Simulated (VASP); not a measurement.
# Ga8SbP7 (a cell with a defect) in VASP: notebook

Runs on Ga8SbP7 (a cell with a defect). Level: PBE. Tasks: single point.

Everything below comes from runs of VASP 6.6.1. Logs are shortened: lines on timing, memory, paths and dates and some standing lists are left out, and cuts for length are marked.

### 1 The crystal as given

The cell holds a defect, 16 atoms: a = 3.631 Å, b = 3.640 Å, c = 23.480 Å, α = 95.12°, β = 95.28°, γ = 59.93°.

The cell was built by a generator and needn't be a form met in nature.

### 2 Single point, PBE

INCAR

```
SYSTEM = Ga8SbP7
PREC     = Accurate       ! precision mode
ENCUT    = 520            ! plane-wave cutoff, eV
EDIFF    = 1E-6           ! SCF threshold, eV
ISMEAR   = -1             ! smearing method
SIGMA    = 0.05           ! smearing width, eV
LREAL    = Auto         
LASPH    = .TRUE.         ! aspherical terms in the spheres
NELM     = 100            ! most SCF steps
ALGO     = Fast           ! electronic algorithm
ISIF     = 2              ! what is computed and relaxed
LWAVE    = .FALSE.        ! write WAVECAR
LCHARG   = .FALSE.        ! write CHGCAR
GGA      = PE             ! functional
NBANDS   = 86             ! bands
```

KPOINTS

```
Automatic mesh
0
G
  5 5 1
  0 0 0
```

POSCAR

```
Ga8SbP7
1.0
    1.8115140000      3.1469010000     -0.0265060000
   -1.8204630000      3.1520680000     -0.0212910000
   -0.0311360000     -2.2801930000     23.3685570000
Ga P Sb
8 7 1
Direct
    0.0768782286      0.1985264748      0.3564326014
    0.0771916135     -0.0611880155      0.0015803837
    0.2190722392      0.2254932940      0.7494935056
    0.4967484983      0.5337598405      0.5102395538
    0.5920063571      0.6274513621      0.8717502235
    0.7404285795      0.6735769897      0.1296810893
    0.8745948913      0.8794487352      0.6248075290
    0.4258282635      0.4144029893      0.2507242984
    0.0688134824      0.0107148426      0.0982018316
    0.2533823409      0.2618864405      0.8430782002
    0.7659753911      0.5841091843      0.9724109286
    0.5348661230      0.5407324570      0.6043177975
    0.7483213739      0.7391769491      0.2196929328
    0.3962608503      0.5254033275      0.3444167585
    0.8732804802      0.8834915340      0.7209072255
    0.1503391892      0.1656532000      0.4645434381
```

Potentials or basis: VASP PAW PBE potentials, release 64 (Ga_d, P, Sb).

The run is started by

```console
cat potpaw_PBE.64/Ga_d/POTCAR potpaw_PBE.64/P/POTCAR potpaw_PBE.64/Sb/POTCAR > POTCAR
mpirun -np 1 vasp_std > vasp.out
```

OUTCAR:

```text
SYSTEM = Ga8SbP7
   PREC = Accurate
   ENCUT = 520
   EDIFF = 1E-6
   ISMEAR = -1
   LREAL = Auto
   LASPH = .TRUE.
   NELM = 100
   ISIF = 2
   GGA = PE

 ion  position               nearest neighbor table
   1  0.077  0.199  0.356-  14 2.08  14 2.13  14 2.14  16 2.54
   2  0.077  0.939  0.002-  11 2.14  11 2.18   9 2.26  11 2.31
   3  0.219  0.225  0.749-  10 2.19  15 2.20  15 2.20  15 2.21
   4  0.497  0.534  0.510-  12 2.20  16 2.31  16 2.37  16 2.39
   5  0.592  0.627  0.872-  10 2.14  10 2.22  10 2.25  11 2.39
   6  0.740  0.674  0.130-  13 2.10   9 2.18   9 2.20   9 2.29
[... 8 lines left out ...]
  15  0.873  0.883  0.721-   3 2.20   3 2.20   3 2.21   7 2.26
  16  0.150  0.166  0.465-   4 2.31   4 2.37   4 2.39   1 2.54

  LATTYP: Found a triclinic cell.
 ALAT       =     3.6319844194
 B/A-ratio  =     1.0022247752
 C/A-ratio  =     6.4498869634
 COS(alpha) =     0.0117995150
 COS(beta)  =     0.0745169403
 COS(gamma) =     0.5013407945

  Lattice vectors:

 A1 = (  -3.6319770000,   0.0051670000,   0.0052150000)
 A2 = (  -1.8204630000,   3.1520680000,  -0.0212910000)
 A3 = (  -1.7803780000,  -0.8667080000, -23.3420510000)

Analysis of symmetry for initial positions (statically):
=====================================================================
 Subroutine PRICEL returns:
 Original cell was already a primitive cell.

 Routine SETGRP: Setting up the symmetry group for a
 triclinic supercell.

 Subroutine GETGRP returns: Found  1 space group operations
 (whereof  1 operations were pure point group operations)
 out of a pool of  2 trial point group operations.

The static configuration has the point symmetry C_1 .

Analysis of symmetry for dynamics (positions and initial velocities):
=====================================================================
 Subroutine PRICEL returns:
 Original cell was already a primitive cell.

 Routine SETGRP: Setting up the symmetry group for a
 triclinic supercell.

 Subroutine GETGRP returns: Found  1 space group operations
 (whereof  1 operations were pure point group operations)
 out of a pool of  2 trial point group operations.

The dynamic configuration has the point symmetry C_1 .

 Subroutine INISYM returns: Found  1 space group operations
 (whereof  1 operations are pure point group operations),
 and found     1 'primitive' translations

----------------------------------------------------------------------------------------

                                     Primitive cell

  volume of cell :     267.1105

  direct lattice vectors                    reciprocal lattice vectors
     1.811514000  3.146901000 -0.026506000     0.275581563  0.159268370  0.015907834
    -1.820463000  3.152068000 -0.021291000    -0.275085003  0.158479882  0.015097195
    -0.031136000 -2.280193000 23.368557000     0.000061952  0.000325042  0.042824342

  length of vectors
     3.631152908  3.640064768 23.479559319     0.318692126  0.317829446  0.042825621

  position of ions in fractional coordinates (direct lattice)
     0.076878229  0.198526475  0.356432601
     0.077191613  0.938811984  0.001580384
     0.219072239  0.225493294  0.749493506
     0.496748498  0.533759840  0.510239554
     0.592006357  0.627451362  0.871750224
     0.740428579  0.673576990  0.129681089
[... 8 lines left out ...]
     0.873280480  0.883491534  0.720907225
     0.150339189  0.165653200  0.464543438

  ion indices of the primitive-cell ions
   primitive index   ion index
                 1           1
                 2           2
                 3           3
                 4           4
                 5           5
                 6           6
[... 8 lines left out ...]
                15          15
                16          16

----------------------------------------------------------------------------------------

 KPOINTS: Automatic mesh

Automatic generation of k-mesh.
 Grid dimensions read from file:
 generate k-points for:    5    5    1

 Generating k-lattice:

  Cartesian coordinates                     Fractional coordinates (reciprocal lattice)
     0.055116313  0.031853674  0.003181567     0.200000000 -0.000000000  0.000000000
    -0.055017001  0.031695976  0.003019439    -0.000000000  0.200000000  0.000000000
     0.000061952  0.000325042  0.042824342    -0.000000000 -0.000000000  1.000000000

  Length of vectors
     0.063738425  0.063565889  0.042825621

  Shift w.r.t. Gamma in fractional coordinates (k-lattice)
     0.000000000  0.000000000  0.000000000

 Subroutine IBZKPT returns following result:
 ===========================================

 Found     13 irreducible k-points:

 Following reciprocal coordinates:
            Coordinates               Weight
  0.000000  0.000000  0.000000      1.000000
  0.200000 -0.000000  0.000000      2.000000
  0.400000  0.000000  0.000000      2.000000
 -0.000000  0.200000  0.000000      2.000000
  0.200000  0.200000  0.000000      2.000000
  0.400000  0.200000  0.000000      2.000000
 -0.400000  0.200000  0.000000      2.000000
 -0.200000  0.200000 -0.000000      2.000000
 -0.000000  0.400000 -0.000000      2.000000
  0.200000  0.400000 -0.000000      2.000000
  0.400000  0.400000  0.000000      2.000000
 -0.400000  0.400000  0.000000      2.000000
 -0.200000  0.400000 -0.000000      2.000000
   k-points           NKPTS =     13   k-points in BZ     NKDIM =     13   number of bands    NBANDS=     86
   number of dos      NEDOS =    301   number of ions     NIONS =     16
   total plane-waves  NPLWV = 141120
   dimension x,y,z NGX =    28 NGY =   28 NGZ =  180
   dimension x,y,z NGXF=    56 NGYF=   56 NGZF=  360
   ions per type =               8   7   1
   NGX,Y,Z   is equivalent  to a cutoff of  12.82, 12.79, 12.74 a.u.
   NGXF,Y,Z  is equivalent  to a cutoff of  25.64, 25.58, 25.49 a.u.
 SYSTEM =  Ga8SbP7
   PREC   = accura    normal or accurate (medium, high low for compatibility)
   ISTART =      0    job   : 0-new  1-cont  2-samecut
   ICHARG =      2    charge: 1-file 2-atom 10-const
   ISPIN  =      1    spin polarized calculation?
   LNONCOLLINEAR =      F non collinear calculations
   LSORBIT =      F    spin-orbit coupling
   LASPH  =      T    aspherical Exc in radial PAW
   ENCUT  =  520.0 eV  38.22 Ry    6.18 a.u.   6.75  6.77 43.66*2*pi/ulx,y,z
   NELM   =    100;   NELMIN=  2; NELMDL= -5     # of ELM steps
   EDIFF  = 0.1E-05   stopping-criterion for ELM
   LREAL  =      T    real-space projection
   EDIFFG = 0.1E-04   stopping-criterion for IOM
   NSW    =      0    number of steps for IOM
   IBRION =     -1    ionic relax: 0-MD 1-quasi-New 2-CG
   NFREE  =      0    steps in history (QN), initial steepest desc. (CG)
   ISIF   =      2    stress and relaxation
   ISYM   =      2    0-nonsym 1-usesym 2-fastsym
   POTIM  = 0.5000    time-step for ionic-motion
   TEBEG  =    0.0;   TEEND  =   0.0 temperature during run
   PSTRESS=    0.0 pullay stress
   NELECT =     144.0000    total number of electrons
   NUPDOWN=      -1.0000    fix difference up-down
   EMIN   =  10.00;   EMAX   =-10.00  energy-range for DOS
   EFERMI =   0.00;   METHOD = LEGACY
   ISMEAR =    -1;   SIGMA  =   0.05  broadening in eV -4-tet -1-fermi 0-gaus
   EFERMI_NEDOS =   21; number of points for ismear=-14 and -15
   IALGO  =     68    algorithm
   IMIX   =      4    mixing-type and parameters
     AMIX     =   0.40;   BMIX     =  1.00
     AMIX_MAG =   1.60;   BMIX_MAG =  1.00
  volume/ion in A,a.u.               =      16.69       112.66
  Fermi-wavevector in a.u.,A,eV,Ry     =   1.332392  2.517856 24.153992  1.775268
  Thomas-Fermi vector in A             =   2.461330
   LORBIT       =      0    0 simple, 1 ext, 2 COOP (PROOUT), +10 PAW based schemes
   GGA     = PE    functional components
   LHFCALC =     F    Hartree Fock is set to
   AEXX    =    0.0000 exact exchange contribution
   IVDW    =     0    specifies the selected vdW correction
   LEPSILON=     F    determine dielectric tensor
   LRPA    =     F    only Hartree local field effects (RPA)
 non-spin polarized calculation
 RMM-DIIS sequential band-by-band and
  energy-cutoff  :      520.00
  volume of cell :      267.11
 maximum number of plane-waves:      7216
   NGX = 13   NGY = 13   NGZ = 87

 number of electron     144.0000010 magnetization

 Free energy of the ion-electron system (eV)
  ---------------------------------------------------
  ext. energy  EPLUGINS =         0.00000000
  ---------------------------------------------------
  free energy    TOTEN  =       -62.36956318 eV

  energy without entropy =      -62.35678150  energy(sigma->0) =      -62.36317234

 E-fermi :   8.0874     XC(G=0): -10.8808

 val. band max:        8.0510436463   @ k =   0.4000   0.0000   0.0000
 cond. band min:       8.1658609580   @ k =  -0.0000   0.4000  -0.0000
 fundamental gap:      0.1148173116
 Fermi energy:         8.0874123760

 k-point     1 :       0.0000    0.0000    0.0000
  band No.  band energies     occupation
      1      -8.6699      2.00000
      2      -8.4484      2.00000
      3      -8.4429      2.00000
      4      -8.3897      2.00000
      5      -8.2379      2.00000
      6      -8.2318      2.00000
[... 76 lines left out ...]
     83      11.3665      0.00000
     84      11.4658      0.00000

 k-point     2 :       0.2000   -0.0000    0.0000
  band No.  band energies     occupation
      1      -8.6623      2.00000
      2      -8.4161      2.00000
      3      -8.4030      2.00000
      4      -8.3962      2.00000
      5      -8.2288      2.00000
      6      -8.2255      2.00000
[... 946 lines left out ...]
     83      11.6529      0.00000
     84      11.9486      0.00000

 k-point    13 :      -0.2000    0.4000   -0.0000
  band No.  band energies     occupation
      1      -8.6487      2.00000
      2      -8.4295      2.00000
      3      -8.3680      2.00000
      4      -8.3268      2.00000
      5      -8.2643      2.00000
      6      -8.2255      2.00000
[... 76 lines left out ...]
     83      11.7962      0.00000
     84      12.0346      0.00000
 [bands above 84 left out]

------------------------ aborting loop because EDIFF is reached ----------------------------------------

  FORCE on cell =-STRESS in cart. coord.  units (eV):
  Direction    XX          YY          ZZ          XY          YZ          ZX
  --------------------------------------------------------------------------------------
  -------------------------------------------------------------------------------------
  Total       59.6974483     59.7483167     53.6366547     -3.0542291      1.2802287      1.4168643
  in kB      358.0761260    358.3812442    321.7223864    -18.3198205      7.6790438      8.4986093
  external PRESSURE =     346.0599188 kB  Pullay stress =       0.0000000 kB

 VOLUME and BASIS-vectors are now :
 -----------------------------------------------------------------------------
  energy-cutoff  :      520.00
  volume of cell :      267.11
      direct lattice vectors                 reciprocal lattice vectors
     1.811514000  3.146901000 -0.026506000     0.275581563  0.159268370  0.015907834
    -1.820463000  3.152068000 -0.021291000    -0.275085003  0.158479882  0.015097195
    -0.031136000 -2.280193000 23.368557000     0.000061952  0.000325042  0.042824342

 POSITION                                       TOTAL-FORCE (eV/Angst)
 -----------------------------------------------------------------------------------
     -0.23324      0.05496      8.32305        -0.154322     -0.771730      1.354355
     -1.56929      3.19851      0.01490         0.991678      1.184866      0.634498
     -0.03699     -0.30882     17.50397        -0.076496      0.036684     -0.137001
     -0.08771      2.08222     11.89903         0.719774     -0.705250      1.349677
     -0.09697      1.85300     20.34249         1.139841     -0.737235      1.863438
      0.11104      4.15752      2.99649        -0.180774      0.999200     -1.842006
[... 8 lines left out ...]
     -0.04885      3.88914     16.80460         0.145483      0.141288     -0.453881
     -0.04369     -0.06400     10.84820        -0.659284      0.643592     -1.526947
 -----------------------------------------------------------------------------------
    total drift:                                0.004888      0.001869     -0.003561

  FREE ENERGIE OF THE ION-ELECTRON SYSTEM (eV)
  ---------------------------------------------------
  free  energy   TOTEN  =       -62.3695631841 eV

  energy  without entropy=      -62.3567814990  energy(sigma->0) =      -62.36317234
```

It took 12 min on 1 thread of Intel Xeon Platinum 8488C (Sapphire Rapids), shared host; peak memory 0.46 GiB.

What came out:

```yaml
Free_energy: -62.3696 eV
Pressure: 34.6 GPa
Largest_force: 2.700 eV/Å
Band_gap_on_the_k_mesh: none (metal or under the smearing width)
```

Forces in eV/Å, atoms in the order of the input:
```
Ga  -0.154 -0.772  1.354
Ga   0.992  1.185  0.634
Ga  -0.076  0.037 -0.137
Ga   0.720 -0.705  1.350
Ga   1.140 -0.737  1.863
Ga  -0.181  0.999 -1.842
Ga  -0.054  0.222  1.384
Ga   0.061  0.214 -0.681
P    0.176 -1.058 -0.487
P   -0.882  0.950  0.385
P   -1.412 -1.377 -1.845
P    0.057 -0.331 -1.140
P   -0.082 -0.184  1.782
P    0.210  0.772 -0.641
P    0.145  0.141 -0.454
Sb  -0.659  0.644 -1.527
```

Stress tensor (GPa, compression positive):
```
35.81 -1.83  0.85
-1.83 35.84  0.77
 0.85  0.77 32.17
```

Levels at points of the mesh, in eV from the Fermi level:
| k point | band 68 | band 69 | band 70 | band 71 | band 72 | band 73 | band 74 | band 75 | band 76 | band 77 |
| --- | --- | --- | --- | --- | --- | --- | --- | --- | --- | --- |
| (0.00, 0.00, 0.00) | -0.77 | -0.60 | -0.31 | 0.40 | 0.72 | 0.76 | 0.91 | 1.48 | 1.61 | 1.95 |

Caveat: the k mesh is coarse (spacing up to 0.40 Å⁻¹), so the values aren't converged; the pressure on the cell as given is tens of GPa.

[end of part 1 of 2]
